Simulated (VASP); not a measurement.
Output of a VASP run:

OSZICAR:
```
       N       E                     dE             d eps       ncg     rms          rms(c)
DAV:   1     0.235055638992E+03    0.23506E+03   -0.10303E+04  1698   0.155E+03
DAV:   2     0.215319046038E+02   -0.21352E+03   -0.20509E+03  1736   0.434E+02
DAV:   3    -0.128736262260E+02   -0.34406E+02   -0.33365E+02  1970   0.161E+02
DAV:   4    -0.147017229706E+02   -0.18281E+01   -0.18143E+01  2020   0.406E+01
DAV:   5    -0.147650305115E+02   -0.63308E-01   -0.63236E-01  2476   0.741E+00    0.851E+00
DAV:   6    -0.143455351182E+02    0.41950E+00   -0.70582E-01  2276   0.121E+01    0.581E+00
DAV:   7    -0.143138358746E+02    0.31699E-01   -0.27930E-01  2208   0.410E+00    0.171E+00
DAV:   8    -0.143108277377E+02    0.30081E-02   -0.25077E-02  2266   0.180E+00    0.923E-01
DAV:   9    -0.143107143422E+02    0.11340E-03   -0.22016E-03  2188   0.393E-01    0.276E-01
DAV:  10    -0.143107102593E+02    0.40829E-05   -0.41159E-04  2334   0.214E-01    0.102E-01
DAV:  11    -0.143107186185E+02   -0.83592E-05   -0.12294E-04  2000   0.798E-02    0.395E-02
DAV:  12    -0.143107297942E+02   -0.11176E-04   -0.13718E-05  1864   0.330E-02    0.209E-02
DAV:  13    -0.143107301059E+02   -0.31171E-06   -0.12169E-06  1586   0.965E-03
   1 F= -.14310730E+02 E0= -.14310730E+02  d E =-.299869E-11  mag=     0.0000    -0.0000    -0.0000
       N       E                     dE             ncg
       N       E                     dE             ncg
```

**OUTCAR**
```
------------------------ aborting loop because EDIFF is reached ----------------------------------------
  FORCE on cell =-STRESS in cart. coord.  units (eV):
  Direction    XX          YY          ZZ          XY          YZ          ZX
  --------------------------------------------------------------------------------------
  Total       -0.0420815     -0.0420815     -0.0345044      0.0000000     -0.0000000      0.0000000
  in kB       -0.9692248     -0.9692249     -0.7947071      0.0000000     -0.0000000      0.0000000
  external PRESSURE =      -0.9110523 kB  Pullay stress =       0.0000000 kB
  volume of cell :       69.56
      direct lattice vectors                 reciprocal lattice vectors
     1.826781901 -3.164079343  0.000000000     0.273705361 -0.158023850  0.000000000
     1.826781901  3.164079343  0.000000000     0.273705361  0.158023850  0.000000000
     0.000000000  0.000000000  6.017465130     0.000000000  0.000000000  0.166182932
  FREE ENERGIE OF THE ION-ELECTRON SYSTEM (eV)
  ---------------------------------------------------
  free  energy   TOTEN  =       -14.3107301059 eV

  energy  without entropy=      -14.3107301059  energy(sigma->0) =      -14.31073011

 Ion:    1  E_soc:     -0.0872799

 Ion:    2  E_soc:     -0.0021881

 Ion:    3  E_soc:     -0.0021881
```
(Selected blocks of OUTCAR.)

### POSCAR
```
SnS2
1
    1.8267819006    -3.1640793431     0.0000000000
    1.8267819006     3.1640793431    -0.0000000000
    0.0000000000     0.0000000000     6.0174651298
Sn S
1 2
Direct
  0.0000000000   0.0000000000   0.0000000000
  0.3333330000   0.6666670000   0.2449534156
  0.6666670000   0.3333330000   0.7550465844
```

Question: Reconstruct the remaining input files.

Answer: This is not unique; one that fits is the input of the run itself, PBEsol GGA with spin-orbit coupling, plane waves, VASP's PBE PAW potentials (set 64).

INCAR:
```
NELM = 100
LCHARG = F
ENCUT = 400   ! plane-wave cut-off (eV)
LSORBIT = T
LWAVE = F
ALGO = Normal
LREAL = F   ! projection in real space or not
EDIFF = 1E-6   ! SCF stop (eV)
SYSTEM = SnS2
SIGMA = 0.05   ! width (eV)
LMAXMIX = 4
GGA = PS   ! PBEsol
MAGMOM = 9*0
LASPH = T   ! aspherical one-centre terms
ISMEAR = 0
GGA_COMPAT = F
PREC = Accurate
```

### KPOINTS
```
Regular mesh
0
G
  6 6 4
0 0 0
```

File KPOINTS_OPT:
```
k-points along high-symmetry lines
5
Line-mode
Reciprocal
  0.000000   0.000000   0.000000 ! GAMMA
  0.500000  -0.000000   0.000000 ! M

  0.500000  -0.000000   0.000000 ! M
  0.333333   0.333333   0.000000 ! K

  0.333333   0.333333   0.000000 ! K
  0.000000   0.000000   0.000000 ! GAMMA

  0.000000   0.000000   0.000000 ! GAMMA
  0.000000   0.000000   0.500000 ! A

  0.000000   0.000000   0.500000 ! A
  0.500000  -0.000000   0.500000 ! L

  0.500000  -0.000000   0.500000 ! L
  0.333333   0.333333   0.500000 ! H

  0.333333   0.333333   0.500000 ! H
  0.000000   0.000000   0.500000 ! A

  0.500000  -0.000000   0.500000 ! L
  0.500000  -0.000000   0.000000 ! M

  0.333333   0.333333   0.500000 ! H
  0.333333   0.333333   0.000000 ! K
```

POTCAR, in this order: Sn_d S (PBE.64 set). Program: vasp_ncl.

Without a dispersion term in the relaxation, distances and binding between the weakly bound layers, chains or molecules are unreliable, and so is what depends on them.

The compound is SnS2 in the 1T layered structure. It was relaxed first.
